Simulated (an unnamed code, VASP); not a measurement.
# CaBr2 (1T-CaBr2, 1 layer): VASP beside the unnamed code

Wanted: the spread between two codes on one cell, functional and k mesh. Of the first pair: The structure shown is the start of the unnamed-code relaxation below; VASP solves that cell, so the two are compared at the walk's first step.

Main program and level: unnamed code; plane waves, with VASP 6.6.1 beside it; PBE.

### 1. Set-up

The cell holds 3 atoms: 2 Br and 1 Ca. Cell: a = 4.270 Å, b = 4.270 Å, c = 18.024 Å, α = 90.0°, β = 90.0°, γ = 120.0°. Vacuum lies along c.

### 2. The unnamed code: relaxation, PBE

The unnamed code runs on its default PAW (the set named soft_2) files.

The two programs are compared at the cell with which this relaxation starts, whose forces are those of its first step.

The input, input.yaml:

```yaml
crystal:
  lattice:
    - [4.27, 0.0, 0.0]
    - [-2.135, 3.6979284742, 0.0]
    - [0.0, 0.0, 18.0239250432]
  atoms:
    - { symbol: Br, position: [0.6666666667, 0.3333333333, 0.4161135814] }
    - { symbol: Ca, position: [0.0, 0.0, 0.5] }
    - { symbol: Br, position: [0.3333333333, 0.6666666667, 0.5838864186] }
kpoints:
  mp_grid: { grid: [6, 6, 1] }
hamiltonian:
  xc: pbe
scf:
  occupations: { method: fermi_dirac, width: 0.05 }
  convergence: { dr2_threshold: 1.0e-08 }
efield:
  axis: 3
  dipole_correction: true
  ramp_position: 0.97
  ramp_width: 0.04
relax:
  f_tol: 0.01
  cell: { fix: [c, alpha, beta] }
output:
  write_potential: true
  write_density: true
  volumetric_format: npy
```

The run is started by

```console
$ dft run input.yaml --threads 4 --pin off --max-ram 8192MiB --backend cpu --events-out ev --progress --plain --runs-dir out
```

Numbers of over 12 decimals in the logs are rounded to 6 here.

What it wrote:

```text
Warning: relax.cell: scf.convergence.dr2_threshold = 1e-8 eV is looser than the 3e-10 eV advised for a relaxation that steers and ends on the stress (1e-10 eV for each atom of the cell: 3). What an SCF threshold leaves in a stress goes as its square root, and in the free energy as the threshold itself, and one threshold admits the most on a small cell: [figures from the program's tests cut] Set scf.convergence.dr2_threshold to 3e-10 eV or tighter. The threshold is an SCF's pass mark: one that does not reach it within its budget of iterations ends unconverged, or closes short of it on a stop that the run arms, and scf.convergence.dr2_threshold's page says what that costs each kind of run
Engine: dft, aarch64-unknown-linux-gnu
Pseudopotentials: kind: paw
Pseudopotential: Br, paw, valence charge 7, recommended cutoff 420 eV (normal), Br.paw
Pseudopotential: Ca, paw, valence charge 10, recommended cutoff 420 eV (normal), Ca.paw
Functional definition: PBE
  parameter kappa = 0.804
  parameter beta = 0.066725
  exchange = pbe_x(kappa = kappa, mu = beta*pi^2/3)
  correlation = pbe_c(beta = beta)
Crystal: 3 atoms, lattice volume = 284.601 Å³
Basis set: ecut = 420 eV, 5563 PW (Γ), exchange–correlation on 60×60×250 points (8 copies of the dense FFT grid, shifted against one another)
Bands: 16, of which v1, the nominal top of the filled ones, is band 12 counted from 1 (11 counted from 0)
Symmetry: 6 space group operations
k-points: 7 of 36 (time reversal used)
Non-local potential: Br, projectors of the file, l = 0: 2, l = 1: 2, l = 2: 2
Non-local potential: Ca, projectors of the file, l = 0: 3, l = 1: 2, l = 2: 2
PAW form: soft (Blöchl's): semilocal exchange-correlation on the pseudo side does not see the compensation charge
PAW one-centre angular grid: Br, 110 points (default); XC on 64 Gauss nodes
PAW one-centre angular grid: Ca, 110 points (default); XC on 64 Gauss nodes
Initial density: superposition of atomic densities (neutral atoms: chi_scale 0, normalization atom), corrected by the library's trained network
Initial wavefunctions: pseudopotential atomic-orbital guess
Functional: x = pbe(κ = 0.804, μ = 0.219515), c = pbe(β = 0.066725)
SCF iter   1: F=—  HF=-7389.410195 eV  |F-HF|=—  |Δ(HF+E_count)|=         —  Δρ=3.38e-4  dr2=1.14e-3  ethr=1.77e-3  p=-0.000 e·Å  D=-2.92e-4 V/Å  ΔV_dip=0.01 eV  dr2_dipole=4.57e-7  V_vac-E_F(+/−)=4.92/4.91 eV  ⟨swp⟩=14.1  Hψ=1083  notcnv=0
efield: sawtooth ramp at fractional position 0.9700 (set: `efield.ramp_position`, or a place that a band, a saddle search or an elastic batch's reference lends), width 0.0400; the density the first Hamiltonian is built on has a dipole p = -0.000 e·Å; the dipole correction subtracts the counter field D = -2.92e-4 V/Å, which shifts the + side's vacuum level by +0.01 eV against the − side's; the planar-averaged density in the ramp window peaks in size at 1.6e-5 e/Å³
preconditioner: auto → Resta (q_TF=auto, 1.807 Å⁻¹)  ε∞=1.8  [insulator: Δε(μ)=5.046 eV  Ē_g=10.059 eV  σ=0.050 eV  W_gap=1.00  n_scr=28 (ndim 8)  ℏωp=8.8 eV  f_vac=0.639  D(μ)=0.00/eV (n_scr^D=0)  ε∞_Penn≈1.8  vacuum switching on, ρ_ref=7.3e-3 e/Å³]
SCF iter   2: F=—  HF=-7389.411949 eV  |F-HF|=—  |Δ(HF+E_count)|=   1.75e-3  Δρ=3.77e-4  dr2=1.04e-3  ethr=4.74e-6  p=-0.000 e·Å  D=-6.40e-6 V/Å  ΔV_dip=0.00 eV  dr2_dipole=6.35e-8  V_vac-E_F(+/−)=4.97/4.97 eV  ⟨swp⟩=2.4  Hψ=263  notcnv=0
SCF iter   3: F=—  HF=-7389.411746 eV  |F-HF|=—  |Δ(HF+E_count)|=   2.03e-4  Δρ=1.75e-4  dr2=1.77e-4  ethr=4.35e-6  p=-0.000 e·Å  D=-4.75e-5 V/Å  ΔV_dip=0.00 eV  dr2_dipole=2.17e-10  V_vac-E_F(+/−)=4.97/4.97 eV  ⟨swp⟩=2.1  Hψ=148  notcnv=0
SCF iter   4: F=—  HF=-7389.411827 eV  |F-HF|=—  |Δ(HF+E_count)|=   8.10e-5  Δρ=7.42e-5  dr2=4.63e-5  ethr=7.37e-7  p=-0.000 e·Å  D=-8.15e-6 V/Å  ΔV_dip=0.00 eV  dr2_dipole=5.47e-10  V_vac-E_F(+/−)=4.99/4.99 eV  ⟨swp⟩=2.3  Hψ=182  notcnv=0
SCF iter   5: F=—  HF=-7389.411820 eV  |F-HF|=—  |Δ(HF+E_count)|=   6.84e-6  Δρ=2.19e-5  dr2=5.86e-6  ethr=1.93e-7  p=-0.000 e·Å  D=-2.82e-5 V/Å  ΔV_dip=0.00 eV  dr2_dipole=1.03e-8  V_vac-E_F(+/−)=4.99/4.99 eV  ⟨swp⟩=2.0  Hψ=146  notcnv=0
SCF iter   6: F=—  HF=-7389.411608 eV  |F-HF|=—  |Δ(HF+E_count)|=   2.12e-4  Δρ=1.07e-5  dr2=1.19e-6  ethr=2.44e-8  p=0.000 e·Å  D=1.46e-5 V/Å  ΔV_dip=-0.00 eV  dr2_dipole=2.95e-9  V_vac-E_F(+/−)=4.99/4.99 eV  ⟨swp⟩=2.1  Hψ=149  notcnv=0
SCF iter   7: F=—  HF=-7389.411608 eV  |F-HF|=—  |Δ(HF+E_count)|=   3.30e-7  Δρ=3.78e-6  dr2=1.50e-7  ethr=4.97e-9  p=-0.000 e·Å  D=-1.26e-5 V/Å  ΔV_dip=0.00 eV  dr2_dipole=2.23e-9  V_vac-E_F(+/−)=4.99/4.99 eV  ⟨swp⟩=2.3  Hψ=153  notcnv=0
[...]
SCF iter   4: F=—  HF=-7389.424533 eV  |F-HF|=—  |Δ(HF+E_count)|=   2.14e-5  Δρ=1.42e-5  dr2=5.85e-7  ethr=1.37e-7  p=0.000 e·Å  D=5.09e-7 V/Å  ΔV_dip=-0.00 eV  dr2_dipole=1.03e-13  V_vac-E_F(+/−)=5.07/5.07 eV  ⟨swp⟩=2.3  Hψ=171  notcnv=0
SCF iter   5: F=—  HF=-7389.424320 eV  |F-HF|=—  |Δ(HF+E_count)|=   2.12e-4  Δρ=2.64e-6  dr2=2.19e-8  ethr=2.44e-9  p=0.000 e·Å  D=2.93e-7 V/Å  ΔV_dip=-0.00 eV  dr2_dipole=1.86e-13  V_vac-E_F(+/−)=5.07/5.07 eV  ⟨swp⟩=2.3  Hψ=173  notcnv=0
SCF iter   6: F=-7389.424320 eV  HF=-7389.424320 eV  |F-HF|=8.59e-10  |Δ(HF+E_count)|=   1.35e-8  Δρ=5.62e-7  dr2=6.89e-10  ethr=4.17e-11  p=0.000 e·Å  D=5.02e-7 V/Å  ΔV_dip=-0.00 eV  dr2_dipole=2.91e-14  V_vac-E_F(+/−)=5.07/5.07 eV  ⟨swp⟩=9.0  Hψ=735  notcnv=0
SCF 3 converged in 6 iterations: F = -7389.424320 eV  dr2 = 6.89e-10
relax step   3: F+E_penalty+E_count = -7389.42432043 eV  Δ(F+E_penalty+E_count) = -4.194e-3 eV  max|allowed force component| = 2.205e-3 eV/Å  Δτ_max = 0.0350 Å  P = +0.022 GPa  Ω = 285.569 Å³  energy of the carried Pulay correction = -1.822e-5 eV  fix = [c, alpha, beta]  reactions: c -0.004 GPa  (6 SCF iters, accepted)
Initial wavefunctions: pseudopotential atomic-orbital guess (no wavefunctions were taken with the density)
iter 1 solved again at ethr=1.29e-5 eV; its pass at ethr=3.10e-3 eV (dr2=3.09e-3 eV) is discarded
SCF iter   1: F=—  HF=-7389.424531 eV  |F-HF|=—  |Δ(HF+E_count)|=         —  Δρ=4.58e-6  dr2=2.13e-8  ethr=1.29e-5  p=0.000 e·Å  D=5.02e-7 V/Å  ΔV_dip=-0.00 eV  dr2_dipole=2.52e-12  V_vac-E_F(+/−)=5.07/5.07 eV  ⟨swp⟩=3.4  Hψ=1262  notcnv=0
efield: sawtooth ramp at fractional position 0.9700 (set: `efield.ramp_position`, or a place that a band, a saddle search or an elastic batch's reference lends), width 0.0400; the density the first Hamiltonian is built on has a dipole p = 0.000 e·Å; the dipole correction subtracts the counter field D = 5.02e-7 V/Å, which shifts the + side's vacuum level by -0.00 eV against the − side's; the planar-averaged density in the ramp window peaks in size at 6.2e-8 e/Å³
eigensolver tolerance schedule: the retry pair's looser diagonalisation over-reported the residual by 145325.16 of it (diagonalisation noise at an unbounded share of the residual, at the tolerance the schedule requests for it); recorded, not acted on — ethr = c·dr2/N_el stays at c = 1.0e-1
preconditioner: auto → Resta (q_TF=auto, 1.806 Å⁻¹)  ε∞=1.8  [insulator: Δε(μ)=5.023 eV  Ē_g=9.939 eV  σ=0.050 eV  W_gap=1.00  n_scr=28 (ndim 8)  ℏωp=8.8 eV  f_vac=0.633  D(μ)=0.00/eV (n_scr^D=0)  ε∞_Penn≈1.8  vacuum switching on, ρ_ref=7.2e-3 e/Å³]
SCF iter   2: F=—  HF=-7389.424340 eV  |F-HF|=—  |Δ(HF+E_count)|=   1.90e-4  Δρ=2.63e-6  dr2=9.60e-9  ethr=4.17e-11  p=-0.000 e·Å  D=-6.82e-8 V/Å  ΔV_dip=0.00 eV  dr2_dipole=1.59e-12  V_vac-E_F(+/−)=5.07/5.07 eV  ⟨swp⟩=13.6  Hψ=1202  notcnv=0
SCF iter   3: F=-7389.424341 eV  HF=-7389.424341 eV  |F-HF|=6.79e-7  |Δ(HF+E_count)|=   2.30e-7  Δρ=1.78e-6  dr2=3.13e-9  ethr=4.00e-11  p=0.000 e·Å  D=1.91e-7 V/Å  ΔV_dip=-0.00 eV  dr2_dipole=2.44e-13  V_vac-E_F(+/−)=5.07/5.07 eV  ⟨swp⟩=6.4  Hψ=681  notcnv=0
SCF 4 converged in 3 iterations: F = -7389.424341 eV  dr2 = 3.13e-9
relax step   4: F+E_penalty+E_count = -7389.42434140 eV  Δ(F+E_penalty+E_count) = -2.097e-5 eV  max|allowed force component| = 2.212e-3 eV/Å  Δτ_max = 0.0000 Å  P = +0.022 GPa  Ω = 285.569 Å³  fix = [c, alpha, beta]  reactions: c -0.004 GPa  stress off target by 3.52e-2 GPa on what of the cell is left free  SCF on the basis re-selected at this cell (its energy is not comparable with the rows above)  (3 SCF iters)
basis re-selected at this cell: Δ(F+E_penalty+E_count) = -2.097e-5 eV, ΔP = -0.000 GPa vs the last step (what re-selecting the basis moved, of the pressure what is left beyond the Pulay correction that the steps carried, after the strain that the cell walked since its last selection, with what the two solves' SCF thresholds leave and, on support functions, any second-order correction that the steps lacked; it is no m [...]
WARN: The output density's exchange-correlation potential varies sharply where the density is thin. Do not read a vacuum level from v_tot or v_xc, or from such a field of the output density. On a cell that repeats whose density bears no net charge and no dipole along the vacuum's axis use v_es (v_loc + v_h of the components); under efield.dipole_correction with no amplitude use v_es + v_field, which holds any externa [...]
SCF converged after 3 iterations
Free energy (F): -7389.424341 eV
Harris-Foulkes:  -7389.424341 eV  (|F-HF|=6.79e-7)
Internal energy: -7389.424341 eV  (E = F + TS)
E sigma→0 (E₀):  -7389.424341 eV
Fermi energy:    -1.829477 eV
Dipole field:    D = 0.000001 V/Å  (p = 0.000001 e·Å, saw-weighted, corrected)
Work function:   Φ+ = 5.0732 eV   Φ− = 5.0732 eV
Levels:          The Fermi level and band energies are counted from a zero that moves with the ramp; work functions are not
--- Per-component energies (eV) ---
  E_band       = -360.755275
  E_kinetic    = 544.730819
  E_local      = -6757.942525  (includes V_loc(G=0)·N_el)
  E_nonlocal   = 204.004754
  E_hartree    = 3057.687513
  E_xc         = -667.062705
  E_vxc        = -379.288932  (∫ρ·V_xc dr)
  E_paw        = -5351.530218  (= ΣΔE_a)
  E_vpaw       = -87.633175  (= ΣTr[D̂ρ^β])
  E_aug_tail   = -0.000006  (compensation charges beyond the density's cutoff)
  E_efield     = 0.000000  (sawtooth field / dipole correction)
  E_vefield    = -0.000003  (∫n·V_field dr)
  E_ewald      = 1580.688026
  E_smearing   = -0.000000  (= −TS)
  E_closure    = 0.000000  (closes the sum)
  Σ components = -7389.424341   (vs F -7389.424341, Δ=0.00e0)
--- Forces (eV/Å), atoms counted from 1 ---
  atom   1  Br     0.00000000    -0.00000000     0.00221178
  atom   2  Ca    -0.00000000     0.00000000    -0.00000620
  atom   3  Br    -0.00000000     0.00000000    -0.00220576
  max |Σ_I F_I| component: 1.83e-7 eV/Å
--- Stress (GPa, compression-positive) ---
        0.035220       0.000000      -0.000000
        0.000000       0.035220       0.000000
       -0.000000       0.000000      -0.003882
  P = ⅓ Tr σ = 0.0222 GPa (0.222 kbar)
--- Band table (eV; the first three rows and the last of 7) ---
  k-point 0: bands = [... 8 lower, -5.0663, -4.4875, -4.3689, -4.3689, 0.9105, 1.3583, 1.3583, 1.8037]
  k-point 1: bands = [... 8 lower, -5.0607, -4.8068, -4.4994, -4.3736, 1.0924, 1.6188, 1.6553, 1.8499]
  k-point 2: bands = [... 8 lower, -5.1116, -5.0342, -4.7541, -4.5103, 0.7932, 2.0382, 2.1190, 2.3502]
  k-point 6: bands = [... 8 lower, -5.7121, -5.0850, -4.8343, -4.8343, 1.6318, 1.8101, 1.8101, 2.8231]
--- Relaxed structure (3 steps of the walk, 3 accepted, 1 SCFs on fresh bases) ---
  F+E_penalty+E_count = -7389.42434140 eV   max|allowed force component| = 2.212e-3 eV/Å   (the final SCF, on the basis selected at the relaxed cell)
  cell:  # Å, volume = 285.5692 Å³
    - [4.277260, 2.686872737743297e-19, 0]
    - [-2.138630, 3.704216, 0]
    - [0, 0, 18.0239250432]
  atoms:
    - { symbol: Br, position: [0.666667, 0.333333, 0.413192] }
    - { symbol: Ca, position: [0, 0, 0.500000] }
    - { symbol: Br, position: [0.333333, 0.666667, 0.586808] }
```

The job ended after 3.2 s (4 threads of Arm Neoverse V2, shared host; peak memory 0.47 GiB).

The column dr2 measures how far the density is from self-consistency, as an energy; F and HF (Harris–Foulkes) agree once it is small.

[end of part 1 of 2]

[Lines on the potential files, build, host, timing and source positions are cut from VASP's logs without a mark.]

[Logs are printed without paths, hosts, clocks, repeated set-up lines and the standing remarks that a program may print on its own settings, such as how far it seeks lower states.]

[Hosts, paths, dates, database ids (printed as entryN), source tags and the programs' standing remarks are cut or masked in the printed files.]

[VASP runs that did not converge can be left out without a line of their own.]
